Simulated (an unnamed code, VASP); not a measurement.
# SnPtSeS3 (1T-PtSSe under 1T-SnS2, AA): VASP beside the unnamed code

One calculation is typed for both programs; each brings its own data sets. How far apart do they land? Of the first pair: The structure shown is the start of the unnamed-code relaxation below; VASP solves that cell, so the two are compared at the walk's first step.

Method: plane waves, with VASP 6.6.1 beside it; LDA, in the unnamed code.

## 1. Starting point

The cell holds 6 atoms: 1 Se, 1 Pt, 3 S and 1 Sn. Its edges and angles: a = 3.680 Å, b = 3.680 Å, c = 44.838 Å, α = 90.0°, β = 90.0°, γ = 120.0°. Vacuum lies along c.

## 2. The unnamed code: relaxation, LDA

The unnamed code runs on its default PAW (the set named soft_2) files.

The two programs are compared at the cell with which this relaxation starts, whose forces are those of its first step.

The input, input.yaml:

```yaml
crystal:
  lattice:
    - [3.68, 0.0, 0.0]
    - [-1.84, 3.1869734859, 0.0]
    - [0.0, 0.0, 44.83757449]
  atoms:
    - { symbol: Se, position: [0.6666666667, 0.3333333333, 0.4226365992] }
    - { symbol: Pt, position: [0.0, 0.0, 0.4500239071] }
    - { symbol: S, position: [0.3333333333, 0.6666666667, 0.4699720689] }
    - { symbol: S, position: [0.6666666667, 0.3333333333, 0.5368802376] }
    - { symbol: Sn, position: [0.0, 0.0, 0.5571218192] }
    - { symbol: S, position: [0.3333333333, 0.6666666667, 0.5773634008] }
  periodic: [true, true, false]
kpoints:
  mp_grid: { grid: [12, 12, 1] }
hamiltonian:
  xc: lda
scf:
  occupations: { method: fermi_dirac, width: 0.05 }
  convergence: { dr2_threshold: 1.0e-09 }
relax:
  f_tol: 0.004
  max_steps: 90
  cell: {}
output:
  write_potential: true
  write_density: true
  volumetric_format: npy
```

Launch:

```console
dft run input.yaml --threads 4 --pin off --max-ram 6144MiB --backend cpu --events-out ev --progress --plain --runs-dir out
```

Numbers of over 12 decimals in the logs are rounded to 6 here.

What it wrote:

```text
Warning: relax.cell: scf.convergence.dr2_threshold = 1e-9 eV is looser than the 2.0914563925e-10 eV advised for a relaxation that steers and ends on the stress (1e-10 eV for each atom of the cell: 6, times the square of relax.cell.stress_2d_tol = 0.05 N/m over 16.9 Å (the atoms' height at the walk's start and 5 Å past either face), 2.952e-2 GPa, over a crystal's default 0.05). What an SCF threshold leaves in a stress goes as its square root, and in the free energy as the threshold itself, and one threshold admits the most on a small cell: [figures from the program's tests cut] Set scf.convergence.dr2_threshold to 2.0914563925e-10 eV or tighter. [rest of the remark cut]
Engine: dft, aarch64-unknown-linux-gnu
Pseudopotentials: kind: paw
Pseudopotential: Se, paw, valence charge 16, recommended cutoff 420 eV (normal), Se.paw
Pseudopotential: Pt, paw, valence charge 18, recommended cutoff 420 eV (normal), Pt.paw
Pseudopotential: S, paw, valence charge 6, recommended cutoff 420 eV (normal), S.paw
Pseudopotential: Sn, paw, valence charge 14, recommended cutoff 420 eV (normal), Sn.paw
Functional definition: SPW92
  exchange = slater_x
  correlation = pw_c
Crystal: 6 atoms, lattice volume = 525.858 Å³
Basis set: ecut = 420 eV, 10301 PW (Γ)
Bands: 40, of which v1, the nominal top of the filled ones, is band 33 counted from 1 (32 counted from 0)
Symmetry: 6 space group operations
Space group: P3m1 (ITA 156), of the structure as read, at distance tolerance 8.1e-5 Å
k-points: 19 of 144 (time reversal used)
Non-local potential: Se, projectors of the file, l = 0: 2, l = 1: 2, l = 2: 3, l = 3: 1
Non-local potential: Pt, projectors of the file, l = 0: 3, l = 1: 2, l = 2: 2, l = 3: 1
Non-local potential: S, projectors of the file, l = 0: 2, l = 1: 2, l = 2: 2
Non-local potential: Sn, projectors of the file, l = 0: 2, l = 1: 2, l = 2: 2, l = 3: 2
PAW form: soft (Blöchl's): semilocal exchange-correlation on the pseudo side does not see the compensation charge
PAW frozen core: Se, regenerated for the run's functional, and the local potential with it (the file was generated under x = pbe(κ = 0.804, μ = 0.219515), c = pbe(β = 0.066725))
PAW frozen core: Pt, regenerated for the run's functional, and the local potential with it (the file was generated under x = pbe(κ = 0.804, μ = 0.219515), c = pbe(β = 0.066725))
PAW frozen core: S, regenerated for the run's functional, and the local potential with it (the file was generated under x = pbe(κ = 0.804, μ = 0.219515), c = pbe(β = 0.066725))
PAW frozen core: Sn, regenerated for the run's functional, and the local potential with it (the file was generated under x = pbe(κ = 0.804, μ = 0.219515), c = pbe(β = 0.066725))
PAW one-centre angular grid: Se, 590 points (default); XC on 64 Gauss nodes
PAW one-centre angular grid: Pt, 590 points (default); XC on 64 Gauss nodes
PAW one-centre angular grid: S, 110 points (default); XC on 64 Gauss nodes
PAW one-centre angular grid: Sn, 590 points (default); XC on 64 Gauss nodes
Initial density: superposition of atomic densities (neutral atoms: chi_scale 0, normalization atom), corrected by the library's trained network
Initial wavefunctions: pseudopotential atomic-orbital guess
Functional: x = slater, c = lda
SCF iter   1: F=—  HF=-26115.033924 eV  |F-HF|=—  |Δ(HF+E_count)|=         —  Δρ=3.68e-3  dr2=7.81e-2  ethr=1.77e-3  ⟨swp⟩=21.2  Hψ=6446  notcnv=0  defer=1
preconditioner: auto → Resta (q_TF=auto, 1.931 Å⁻¹)  ε∞=1.7  [insulator: Δε(μ)=0.960 eV  Ē_g=13.202 eV  σ=0.050 eV  W_gap=1.00  n_scr=26 (ndim 8)  ℏωp=11.2 eV  f_vac=0.762  D(μ)=0.00/eV (n_scr^D=0)  ε∞_Penn≈1.7  vacuum switching on, ρ_ref=1.3e-2 e/Å³]
SCF iter   2: F=—  HF=-26115.014686 eV  |F-HF|=—  |Δ(HF+E_count)|=   1.92e-2  Δρ=1.73e-3  dr2=1.34e-2  ethr=1.18e-4  ⟨swp⟩=3.4  Hψ=1862  notcnv=0  defer=29
SCF iter   3: F=—  HF=-26115.013914 eV  |F-HF|=—  |Δ(HF+E_count)|=   7.72e-4  Δρ=1.04e-3  dr2=9.81e-3  ethr=2.03e-5  ⟨swp⟩=3.6  Hψ=1768  notcnv=0  defer=29
SCF iter   4: F=—  HF=-26115.012366 eV  |F-HF|=—  |Δ(HF+E_count)|=   1.55e-3  Δρ=3.44e-4  dr2=4.61e-4  ethr=1.49e-5  ⟨swp⟩=2.6  Hψ=1168  notcnv=0  defer=29
SCF iter   5: F=—  HF=-26115.012460 eV  |F-HF|=—  |Δ(HF+E_count)|=   9.42e-5  Δρ=1.33e-4  dr2=2.71e-4  ethr=6.99e-7  ⟨swp⟩=2.9  Hψ=1689  notcnv=0  defer=29
[...]
iter 1 solved again at ethr=5.56e-7 eV; its pass at ethr=3.10e-3 eV (dr2=3.67e-4 eV) is discarded
SCF iter   1: F=—  HF=-26118.626993 eV  |F-HF|=—  |Δ(HF+E_count)|=         —  Δρ=1.83e-5  dr2=2.23e-7  ethr=5.56e-7  ⟨swp⟩=5.4  Hψ=8805  notcnv=0
eigensolver tolerance schedule: the retry pair's looser diagonalisation over-reported the residual by 1645.97 of it (diagonalisation noise at 0.42 of the residual, at the tolerance the schedule requests for it); recorded, not acted on — ethr = c·dr2/N_el stays at c = 1.0e-1
preconditioner: auto → Resta (q_TF=auto, 1.941 Å⁻¹)  ε∞=1.8  [insulator: Δε(μ)=0.541 eV  Ē_g=12.543 eV  σ=0.050 eV  W_gap=0.99  n_scr=26 (ndim 8)  ℏωp=11.4 eV  f_vac=0.744  D(μ)=0.01/eV (n_scr^D=0)  ε∞_Penn≈1.8  vacuum switching on, ρ_ref=1.1e-2 e/Å³]
SCF iter   2: F=—  HF=-26118.626949 eV  |F-HF|=—  |Δ(HF+E_count)|=   4.39e-5  Δρ=9.83e-6  dr2=7.71e-8  ethr=3.38e-10  ⟨swp⟩=4.8  Hψ=2645  notcnv=0
SCF iter   3: F=—  HF=-26118.626949 eV  |F-HF|=—  |Δ(HF+E_count)|=   5.23e-8  Δρ=3.02e-6  dr2=2.81e-7  ethr=1.17e-10  ⟨swp⟩=2.8  Hψ=1509  notcnv=0  recentre
SCF iter   4: F=—  HF=-26118.626949 eV  |F-HF|=—  |Δ(HF+E_count)|=   1.02e-8  Δρ=1.92e-6  dr2=1.47e-7  ethr=1.17e-10  ⟨swp⟩=3.0  Hψ=1330  notcnv=0
SCF iter   5: F=—  HF=-26118.626949 eV  |F-HF|=—  |Δ(HF+E_count)|=   9.84e-9  Δρ=5.17e-7  dr2=1.71e-9  ethr=1.17e-10  ⟨swp⟩=2.1  Hψ=915  notcnv=0
SCF iter   6: F=—  HF=-26118.626949 eV  |F-HF|=—  |Δ(HF+E_count)|=  5.24e-10  Δρ=3.28e-7  dr2=2.02e-9  ethr=1.52e-12  ⟨swp⟩=16.4  Hψ=6478  notcnv=0
SCF iter   7: F=-26118.626949 eV  HF=-26118.626949 eV  |F-HF|=2.04e-10  |Δ(HF+E_count)|=  2.76e-10  Δρ=1.14e-7  dr2=2.34e-10  ethr=1.52e-12  ⟨swp⟩=8.2  Hψ=4725  notcnv=0
SCF 9 converged in 7 iterations: F = -26118.626949 eV  dr2 = 2.34e-10
relax step   9: F+E_penalty+E_count = -26118.62694931 eV  Δ(F+E_penalty+E_count) = +9.481e-4 eV  max|allowed force component| = 5.920e-4 eV/Å  Δτ_max = 0.0000 Å  P = -0.040 N/m  Ω = 509.703 Å³  fix = [c, alpha, beta]  reactions: c -0.000 N/m  stress off target by 4.03e-2 N/m on what of the cell is left free  SCF on the basis re-selected at this cell (its energy is not comparable with the rows above)  (7 SCF iters)
basis re-selected at this cell: Δ(F+E_penalty+E_count) = +9.481e-4 eV, ΔP = -0.039 N/m vs the last step (what re-selecting the basis moved, of the pressure what is left beyond the Pulay correction that the steps carried, after the strain that the cell walked since its last selection, with what the two solves' SCF thresholds leave and, on support functions, any second-order correction that the steps lacked; it is no m [...]
WARN: The output density's exchange-correlation potential varies sharply where the density is thin. Do not read a vacuum level from v_tot or v_xc, or from such a field of the output density. On a cell that repeats whose density bears no net charge and no dipole along the vacuum's axis use v_es (v_loc + v_h of the components); under efield.dipole_correction with no amplitude use v_es + v_field, which holds any externa [...]
SCF converged after 7 iterations
Free energy (F): -26118.626949 eV
Harris-Foulkes:  -26118.626949 eV  (|F-HF|=2.04e-10)
Internal energy: -26118.626709 eV  (E = F + TS)
E sigma→0 (E₀):  -26118.626829 eV
Entropy (-TS):   -0.000241 eV (-0.040 meV/atom)
Fermi energy:    -5.320761 eV
--- Per-component energies (eV) ---
  E_band       = -1800.793243
  E_kinetic    = 1268.639091
  E_local      = -283076.061523  (includes V_loc(G=0)·N_el)
  E_nonlocal   = -319.701503
  E_hartree    = 140775.865429
  E_xc         = -1030.831018
  E_vxc        = -762.382874  (∫ρ·V_xc dr)
  E_paw        = -16711.979704  (= ΣΔE_a)
  E_vpaw       = -463.016393  (= ΣTr[D̂ρ^β])
  E_aug_tail   = -0.000426  (compensation charges beyond the density's cutoff)
  E_ewald      = 132971.877223
  E_core_change = 3.565723  (= ΣΔE_core)
  E_smearing   = -0.000241  (= −TS)
  E_closure    = -0.000000  (closes the sum)
  Σ components = -26118.626949   (vs F -26118.626949, Δ=0.00e0)
--- Forces (eV/Å), atoms counted from 1 ---
  atom   1  Se     0.00000000     0.00000000    -0.00029373
  atom   2  Pt     0.00000000    -0.00000000    -0.00005034
  atom   3  S     -0.00000000     0.00000000    -0.00008505
  atom   4  S      0.00000000    -0.00000000    -0.00056174
  atom   5  Sn     0.00000000    -0.00000000    -0.00052004
  atom   6  S      0.00000000     0.00000000     0.00040825
  max |Σ_I F_I| component: 1.10e-3 eV/Å
--- 2D stress c σ (N/m, compression-positive) ---
       -0.040285      -0.000000       0.000000
       -0.000000      -0.040285       0.000000
        0.000000       0.000000      -0.000000
  P = ½ c Tr σ = -0.0403 N/m
--- Band table (eV; the first three rows and the last of 19) ---
  k-point 0: bands = [... 29 lower, -6.7963, -6.3436, -6.3436, -6.1719, -3.9366, -3.0041, -3.0041, -2.9588, ... 3 higher]
  k-point 1: bands = [... 29 lower, -6.7385, -6.5334, -6.3153, -5.8089, -3.8254, -3.3906, -3.1283, -2.5324, ... 3 higher]
  k-point 2: bands = [... 29 lower, -6.7462, -6.5605, -6.3304, -5.6680, -4.3637, -3.5836, -3.3562, -1.9525, ... 3 higher]
  k-point 18: bands = [... 29 lower, -7.6410, -7.5580, -7.1056, -6.7030, -4.4776, -4.0567, -3.7734, -0.5775, ... 3 higher]
  the weakly bound empty levels are not read free of the cell's end (no_gap_told)
--- Relaxed structure (8 steps of the walk, 8 accepted, 1 SCFs on fresh bases) ---
  F+E_penalty+E_count = -26118.62694931 eV   max|allowed force component| = 5.920e-4 eV/Å   (the final SCF, on the basis selected at the relaxed cell)
  cell:  # Å, volume = 509.7033 Å³
    - [3.623034, 0, 0]
    - [-1.811517, 3.137639, 0]
    - [0, 0, 44.83757449]
  atoms:
    - { symbol: Se, position: [0.666667, 0.333333, 0.417203] }
    - { symbol: Pt, position: [0, 0, 0.446430] }
    - { symbol: S, position: [0.333333, 0.666667, 0.472359] }
    - { symbol: S, position: [0.666667, 0.333333, 0.526524] }
    - { symbol: Sn, position: [0, 0, 0.559386] }
    - { symbol: S, position: [0.333333, 0.666667, 0.592097] }
```

It took 94 s on 4 threads of Arm Neoverse V2, shared host; peak memory 1.1 GiB.

## 3. VASP: single point, LDA, start cell, pair 1

The same cell, functional (in two slightly different forms), mesh and smearing now go to VASP, with its own data sets.

Lines of VASP's logs that name or quote its potential files are left out.

The input, INCAR:

```
SYSTEM = SnPtSeS3
PREC = Accurate
ENCUT = 400
EDIFF = 1E-06
NELM = 120
ISMEAR = -1
SIGMA = 0.05
LREAL = .FALSE.
ALGO = Normal
GGA = CA
NBANDS = 30
LASPH = .TRUE.
LORBIT = 11
LWAVE = .FALSE.
LCHARG = .FALSE.
ISIF = 2
LDIPOL = .TRUE.
IDIPOL = 3
DIPOL = 0.5 0.5 0.502
LVHAR = .TRUE.
GGA_COMPAT = .FALSE.
EFERMI = MIDGAP
NELMDL = -8
KPAR = 2
```

The input, POSCAR:

```
SnPtSeS3
1.0
    3.6800000000      0.0000000000      0.0000000000
   -1.8400000000      3.1869730000      0.0000000000
    0.0000000000      0.0000000000     44.8375740000
Se Pt S Sn
1 1 3 1
Direct
    0.6666666144      0.3333332287      0.4226366038
    0.0000000000      0.0000000000      0.4500239018
    0.3333333856      0.6666667713      0.4699720819
    0.6666666144      0.3333332287      0.5368802514
    0.3333333856      0.6666667713      0.5773633962
    0.0000000000      0.0000000000      0.5571218238
```

The input, KPOINTS:

```
Automatic mesh
0
Gamma
12 12 1
0 0 0
```

Potentials, in the order of the species: Se, Pt, S and Sn_d (LDA family, release 64).

Launch:

```console
mpirun -np 2 vasp_std
```

What it wrote:

```text
[banner, memory and clock lines left out]
running    2 mpi-ranks, on    1 nodes
 distrk:  each k-point on    1 cores,    2 groups
 distr:  one band on    1 cores,    1 groups

 POSCAR found type information on POSCAR SePtS Sn
 POSCAR found :  4 types and       6 ions
 LDA part: xc-table for (Slater(with rela. corr.)+CA(PZ))
 , standard interpolation
 POSCAR, INCAR and KPOINTS ok, starting setup
 FFT: planning ... GRIDC
 FFT: planning ... GRID_SOFT
 FFT: planning ... GRID
 WAVECAR not read
 entering main loop
       N       E                     dE             d eps       ncg     rms          rms(c)
DAV:   1     0.391125715973E+03    0.39113E+03   -0.16288E+04  1324   0.102E+03
DAV:   2     0.221093092725E+02   -0.36902E+03   -0.35836E+03  1626   0.242E+02
DAV:   3    -0.290773245902E+02   -0.51187E+02   -0.50412E+02  1458   0.111E+02
DAV:   4    -0.309814837793E+02   -0.19042E+01   -0.18811E+01  1536   0.251E+01
DAV:   5    -0.310362537427E+02   -0.54770E-01   -0.54697E-01  1608   0.364E+00
DAV:   6    -0.310378293995E+02   -0.15757E-02   -0.15753E-02  1664   0.639E-01
DAV:   7    -0.310378770595E+02   -0.47660E-04   -0.47656E-04  1688   0.948E-02
DAV:   8    -0.310378779551E+02   -0.89561E-06   -0.89542E-06  1536   0.120E-02    0.237E+01
DAV:   9    -0.291422120302E+02    0.18957E+01   -0.69340E+00  1356   0.241E+01    0.151E+01
DAV:  10    -0.290405586629E+02    0.10165E+00   -0.34074E+00  1322   0.138E+01    0.537E+00
DAV:  11    -0.288445682480E+02    0.19599E+00   -0.49347E-01  1322   0.610E+00    0.142E+00
DAV:  12    -0.288354075202E+02    0.91607E-02   -0.90544E-02  1376   0.206E+00    0.577E-01
DAV:  13    -0.288338521092E+02    0.15554E-02   -0.17233E-02  1346   0.961E-01    0.273E-01
DAV:  14    -0.288339684036E+02   -0.11629E-03   -0.14390E-03  1482   0.338E-01    0.973E-02
[...]
DAV:  21    -0.288344662041E+02   -0.44434E-04   -0.35443E-06  1102   0.463E-03    0.172E-03
DAV:  22    -0.288344728075E+02   -0.66034E-05   -0.15931E-07   900   0.178E-03    0.118E-03
DAV:  23    -0.288344805580E+02   -0.77505E-05   -0.10798E-07   852   0.148E-03    0.418E-04
DAV:  24    -0.288344873555E+02   -0.67974E-05   -0.15828E-07   848   0.122E-03    0.479E-04
DAV:  25    -0.288344904224E+02   -0.30669E-05   -0.52194E-08   858   0.104E-03    0.292E-04
DAV:  26    -0.288344920852E+02   -0.16628E-05   -0.45449E-08   846   0.666E-04    0.156E-04
DAV:  27    -0.288344930907E+02   -0.10055E-05   -0.26429E-08   834   0.584E-04    0.607E-05
DAV:  28    -0.288344935398E+02   -0.44909E-06   -0.15193E-08   834   0.400E-04
   1 F= -.28834494E+02 E0= -.28834488E+02  d E =-.105604E-04
```

(Continued in part 2 of 2.)

[Lines on the potential files, build, host, timing and source positions are cut from VASP's logs without a mark.]

[Logs are printed without paths, hosts, clocks, repeated set-up lines and the standing remarks that a program may print on its own settings, such as how far it seeks lower states.]

[Hosts, paths, dates, database ids (printed as entryN), source tags and the programs' standing remarks are cut or masked in the printed files.]

[VASP runs that did not converge can be left out without a line of their own.]
